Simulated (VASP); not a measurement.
A convergence study with VASP on Cr (space group no. 229 when undisturbed): a few settings are varied, all else stays as given below, so the limit is that of these other settings. One atom is moved off its site, so that forces are finite.

```xyz
2
Lattice="2.8714 0.0000 0.0000 0.0000 2.8714 0.0000 0.0000 0.0000 2.8714" Properties=species:S:1:pos:R:3 pbc="T T T"
Cr     0.0000     0.0000     0.0500
Cr     1.4357     1.4357     1.4357
```
Starting moments (μB, in the order of the record's atoms Cr Cr): 1.5 -1.5.

These are PBE GGA, VASP's PBE PAW potentials (set 64) (plane waves; VASP 6.6.1) values and carry that method's errors. The last row used: 300 eV cut-off, 11×11×11 Γ-centred mesh, Fermi-Dirac smearing of 0.10 eV, potentials Cr_pv.

| setting | E (eV/atom) | pressure (GPa) | largest force (eV/Å) | irreducible k-points |
|---|---|---|---|---|
| NBANDS = 12 | -9.5054 | -0.50 | 0.215 | 126 |
| NBANDS = 13 | ? | ? | 0.286 | 126 |
| NBANDS = 14 | ? | ? | 0.286 | 126 |
| NBANDS = 15 | -9.5327 | -2.46 | 0.287 | 126 |
| NBANDS = 16 | -9.5327 | -2.47 | 0.287 | 126 |
| NBANDS = 18 | -9.5327 | -2.47 | 0.287 | 126 |
| NBANDS = 22 | -9.5327 | -2.43 | 0.287 | 126 |
| NBANDS = 28 | -9.5327 | -2.43 | 0.287 | 126 |
| NBANDS = 44 | -9.5327 | -2.44 | 0.287 | 126 |

### Question
What belongs in the gaps?

### Answer

- NBANDS = 13, E (eV/atom): -9.5330
- NBANDS = 13, pressure (GPa): -2.38
- NBANDS = 14, E (eV/atom): -9.5328
- NBANDS = 14, pressure (GPa): -2.45

VASP warned of too few bands at NBANDS = 12; NBANDS = 13; NBANDS = 14; NBANDS = 15.

Left out are rungs that failed or repeat a setting and relaxations that didn't move; long series are thinned to 24 rows.

The structure is a typed Cr crystal (space group no. 229). The cell was not relaxed at this level, it is distorted from the ideal structure. The spin order is the one that the start imposed; others were not tried in this run. At NBANDS = 12 to 15 VASP warned that the highest band is occupied, but only at 12 are the results far off: at 15 the energy and the largest force already equal those at 44 to the digits shown. The larger counts gave no such warning.
